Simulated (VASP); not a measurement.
VASP runs on Fe₂O₃ (space group R-3c) share one base input (PBE GGA, plane waves, VASP's PBE PAW potentials (set 64)) and change the settings named in each case.

**POSCAR**
```
Fe2O3
5.3701690
  0.4669799032   0.2696108819   0.8421638127
 -0.4669799032   0.2696108819   0.8421638127
  0.0000000000  -0.5392219500   0.8421638127
Fe O
4 6
direct
  0.8548200000   0.8548200000   0.8548200000
  0.1451800000   0.1451800000   0.1451800000
  0.6451800000   0.6451800000   0.6451800000
  0.3548200000   0.3548200000   0.3548200000
  0.4446000000   0.7500000000   0.0554000000
  0.5554000000   0.2500000000   0.9446000000
  0.0554000000   0.4446000000   0.7500000000
  0.9446000000   0.5554000000   0.2500000000
  0.7500000000   0.0554000000   0.4446000000
  0.2500000000   0.9446000000   0.5554000000
```

**INCAR**
```
# general
SYSTEM   =  Fe2O3
PREC     =  Accurate
ENCUT    =  400
LREAL    =  F
LASPH    =  T

# electronic loop
EDIFF    =  1E-6
NELM     =  100
ALGO     =  Normal
LMAXMIX  =  4

# smearing
ISMEAR   =  0
SIGMA    =  0.05

# functional
GGA      =  PE

# spin
ISPIN    =  2

# ions
ISIF     =  2

# output
LWAVE    =  F
LCHARG   =  F
LORBIT   =  11
```

**KPOINTS**
```
Automatic mesh
0
Gamma
4 4 4
0 0 0
```

POTCAR, in this order: Fe O (PBE.64 set). Program: vasp_std. The INCAR's line for the spin-polarised start is left out here.

```
change                                                   E(σ→0) (eV/atom)  pressure (GPa)  largest force (eV/Å)  moment (μB)  −TS (eV)
-------------------------------------------------------  ----------------  --------------  --------------------  -----------  --------
base run                                                          -7.3759           -8.25                 0.907        12.98   -0.0155
ISYM = 0                                                          -7.3759           -8.28                 0.910        12.98   -0.0154
ISMEAR = 1, SIGMA = 0.3                                           -7.3764          -10.52                 0.990        12.06   -0.0146
EDIFF = 1E-12 (not converged)                                     -7.3759           -8.27                 0.907        12.98   -0.0155
KPOINTS 1×1×1 Γ-centred mesh shifted by (0.5, 0.5, 0.5)           -7.4329           -9.59                 1.467        12.00    0.0000
SIGMA = 0.1                                                       -7.3758           -9.29                 0.945        12.54   -0.0669
SIGMA = 0.03                                                      -7.3760             [?]                   [?]          [?]       [?]
```

Q: Some entries are withheld; supply them.

A: 
- SIGMA = 0.03, pressure (GPa): -8.00
- SIGMA = 0.03, largest force (eV/Å): 0.901
- SIGMA = 0.03, moment (μB): 13.09
- SIGMA = 0.03, −TS (eV): -0.0051

Energies of different potentials or functionals have different zeros.  The run has a spin-polarised start. Other spin orders were not tried in this run. The rows describe a ferromagnetic state with about 3 μB on each Fe in the base run, not the antiferromagnetic, high-spin ground state of hematite. At 400 eV the pressure can carry a Pulay error.

Left out are runs that ran out of time, are held back, or changed the cell or the kind of run, fixed moments of cells without a moment, rows past the twelfth, gaps on odd meshes, pressures of charged cells and columns that move by less than the noise.

The structure comes from a computed database's Fe2O3 entry; how it stands against other phases isn't given here. The cell was not relaxed at this level, forces remain on its atoms, its lattice was scaled by up to 2.5 %.
